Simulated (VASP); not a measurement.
# YSb (P4_2/mmc) in VASP: notebook, part 3 of 3

VASP 6.6.1. Earlier steps stand in the parts before.

## (6) Single point, PBE (atoms taken out)

Input file INCAR:

```
SYSTEM = YSb
ALGO = Normal ; EDIFF = 1E-6
ENCUT = 520 ; GGA = PE
ISIF = 2 ; ISMEAR = 0
LASPH = .TRUE. ; LCHARG = .FALSE.
LREAL = .FALSE. ; LWAVE = .FALSE.
NBANDS = 24 ; NELM = 100
PREC = Accurate ; SIGMA = 0.1
```

Input file KPOINTS:

```
k-points
0
G
  4 4 2
  0 0 0
```

Input file POSCAR:

```
YSb
1.0
    5.4966549800      0.0000000000      0.0000000000
    0.0000000000      5.4966549800      0.0000000000
    0.0000000000      0.0000000000      7.7734440200
Y Sb
2 2
Direct
    0.0000000000      0.5000000000      0.0000000000
    0.5000000000      0.0000000000      0.5000000000
    0.5000000000      0.5000000000      0.2500000000
    0.5000000000      0.5000000000      0.7500000000
```

Potentials or basis: VASP PAW PBE potentials, release 64 (Y_sv, Sb).

Started as:

```sh
$ cat potpaw_PBE.64/Y_sv/POTCAR potpaw_PBE.64/Sb/POTCAR > POTCAR
$ mpirun -np 1 vasp_std > vasp.out
```

OUTCAR:

```text
SYSTEM = YSb
   EDIFF = 1E-6
   ENCUT = 520
   GGA = PE
   ISIF = 2
   ISMEAR = 0
   LASPH = .TRUE.
   LREAL = .FALSE.
   NELM = 100
   PREC = Accurate

 ion  position               nearest neighbor table
   1  0.000  0.500  0.000-   3 3.37   4 3.37   3 3.37   4 3.37
   2  0.500  0.000  0.500-   3 3.37   4 3.37   3 3.37   4 3.37
   3  0.500  0.500  0.250-   1 3.37   2 3.37   2 3.37   1 3.37
   4  0.500  0.500  0.750-   1 3.37   2 3.37   2 3.37   1 3.37

  LATTYP: Found a simple tetragonal cell.
 ALAT       =     5.4966549800
 C/A-ratio  =     1.4142135623

  Lattice vectors:

 A1 = (   5.4966549800,   0.0000000000,   0.0000000000)
 A2 = (   0.0000000000,   5.4966549800,   0.0000000000)
 A3 = (   0.0000000000,   0.0000000000,   7.7734440200)

Analysis of symmetry for initial positions (statically):
=====================================================================
 Subroutine PRICEL returns:
 Original cell was already a primitive cell.

 Routine SETGRP: Setting up the symmetry group for a
 simple tetragonal supercell.

 Subroutine GETGRP returns: Found 16 space group operations
 (whereof  8 operations were pure point group operations)
 out of a pool of 16 trial point group operations.

The static configuration has the point symmetry D_2h.
 The point group associated with its full space group is D_4h.

Analysis of symmetry for dynamics (positions and initial velocities):
=====================================================================
 Subroutine PRICEL returns:
 Original cell was already a primitive cell.

 Routine SETGRP: Setting up the symmetry group for a
 simple tetragonal supercell.

 Subroutine GETGRP returns: Found 16 space group operations
 (whereof  8 operations were pure point group operations)
 out of a pool of 16 trial point group operations.

The dynamic configuration has the point symmetry D_2h.
[... 108 lines left out ...]
   IALGO  =     38    algorithm
   IMIX   =      4    mixing-type and parameters
     AMIX     =   0.40;   BMIX     =  1.00
     AMIX_MAG =   1.60;   BMIX_MAG =  1.00
  volume/ion in A,a.u.               =      58.72       396.23
  Fermi-wavevector in a.u.,A,eV,Ry     =   0.842406  1.591916  9.655341  0.709648
  Thomas-Fermi vector in A             =   1.957107
   LORBIT       =      0    0 simple, 1 ext, 2 COOP (PROOUT), +10 PAW based schemes
   GGA     = PE    functional components
   LHFCALC =     F    Hartree Fock is set to
   AEXX    =    0.0000 exact exchange contribution
   IVDW    =     0    specifies the selected vdW correction
   LEPSILON=     F    determine dielectric tensor
   LRPA    =     F    only Hartree local field effects (RPA)
 non-spin polarized calculation
 Gauss-broadening in eV      SIGMA  =   0.10
  energy-cutoff  :      520.00
  volume of cell :      234.86
 maximum number of plane-waves:      6356
 NGX is ok and might be reduce to    42
   NGX = 21   NGY = 21   NGZ = 29

 number of electron      31.9999997 magnetization

 Free energy of the ion-electron system (eV)
  ---------------------------------------------------
  ext. energy  EPLUGINS =         0.00000000
  ---------------------------------------------------
  free energy    TOTEN  =       -20.57485997 eV

  energy without entropy =      -20.55033292  energy(sigma->0) =      -20.56259645

 E-fermi :   1.4044     XC(G=0):  -6.8724

 val. band max:        1.3042786267   @ k =   0.2500   0.0000   0.5000
 cond. band min:       1.4147192112   @ k =   0.2500   0.2500   0.0000
 fundamental gap:      0.1104405844
 Fermi energy:         1.4043837666

 k-point     1 :       0.0000    0.0000    0.0000
  band No.  band energies     occupation
      1     -43.3973      2.00000
      2     -43.3971      2.00000
      3     -23.4495      2.00000
      4     -23.4495      2.00000
      5     -23.2709      2.00000
      6     -23.2660      2.00000
[... 313 lines left out ...]
     23       2.8728      0.00000
     24       2.8728      0.00000

------------------------ aborting loop because EDIFF is reached ----------------------------------------

  FORCE on cell =-STRESS in cart. coord.  units (eV):
  Direction    XX          YY          ZZ          XY          YZ          ZX
  --------------------------------------------------------------------------------------
  -------------------------------------------------------------------------------------
  Total       -8.5403605     -8.5403605     -9.2291540      0.0000000      0.0000000      0.0000000
  in kB      -58.2607879    -58.2607879    -62.9596123      0.0000000      0.0000000      0.0000000
  external PRESSURE =     -59.8270627 kB  Pullay stress =       0.0000000 kB

 VOLUME and BASIS-vectors are now :
 -----------------------------------------------------------------------------
  energy-cutoff  :      520.00
  volume of cell :      234.86
      direct lattice vectors                 reciprocal lattice vectors
     5.496654980  0.000000000  0.000000000     0.181928828  0.000000000  0.000000000
     0.000000000  5.496654980  0.000000000     0.000000000  0.181928828  0.000000000
     0.000000000  0.000000000  7.773444020     0.000000000  0.000000000  0.128643108

 POSITION                                       TOTAL-FORCE (eV/Angst)
 -----------------------------------------------------------------------------------
      0.00000      2.74833      0.00000         0.000000      0.000000      0.000000
      2.74833      0.00000      3.88672         0.000000      0.000000      0.000000
      2.74833      2.74833      1.94336         0.000000      0.000000     -0.000000
      2.74833      2.74833      5.83008         0.000000     -0.000000      0.000000
 -----------------------------------------------------------------------------------
    total drift:                                0.000000      0.000000     -0.000000

  FREE ENERGIE OF THE ION-ELECTRON SYSTEM (eV)
  ---------------------------------------------------
  free  energy   TOTEN  =       -20.5748599731 eV

  energy  without entropy=      -20.5503329172  energy(sigma->0) =      -20.56259645
```

Run time: 78 s. Hardware: 1 thread of Intel Xeon Platinum 8259CL at 2.50GHz (Skylake/Cascade Lake), shared host; peak memory 0.33 GiB.

Results:

| Item | Value |
| --- | --- |
| Free energy | -20.5749 eV |
| Pressure | -6.0 GPa |
| Band gap on the k mesh | zero (bands 16 and 17 overlap by 0.59 eV) |

Caveat: the k points lie up to 0.40 Å⁻¹ apart, too coarse for converged energies and pressures of a metal; the cell differs from its parent crystal (atoms taken out); spin-orbit coupling is left out, which moves the levels of the heavy elements.

## (7) Summary

```csv
task,cell,k mesh,cutoff (eV),gap on the mesh (eV),pressure (GPa),relaxed volume (Å³/atom)
single point,"a = 4.874, b = 4.874, c = 7.094 Å, 4 atoms",4 × 4 × 2,520,none,0.0,-
relaxation of cell and atoms,"relaxed from a = 5.497, b = 5.497, c = 7.773 Å, 4 atoms",4 × 4 × 2,600,none,0.0,42.14
single point,"a = 4.444, b = 4.444, c = 8.172 Å, 4 atoms",4 × 4 × 4,520,none,0.2,-
relaxation of cell and atoms,"relaxed from a = 4.874, b = 4.874, c = 7.094 Å, 4 atoms",4 × 4 × 4,600,none,0.0,40.80
single point,"a = 5.497, b = 5.497, c = 7.773 Å, 4 atoms",4 × 4 × 2,520,none,-6.0,-
```

Alike in all rows: level PBE; potentials or basis VASP PAW PBE potentials, release 64 (Y_sv, Sb); no spin polarisation; smearing gaussian 0.1 eV.

Caveats: some runs use coarse meshes; spin-orbit coupling is left out, which moves the levels of the heavy elements; the volume moved by over 15 % at a fixed basis, so the end points are rough (at least some runs).

Total energies depend on the potentials used, so only differences within one code and one set of settings carry meaning.
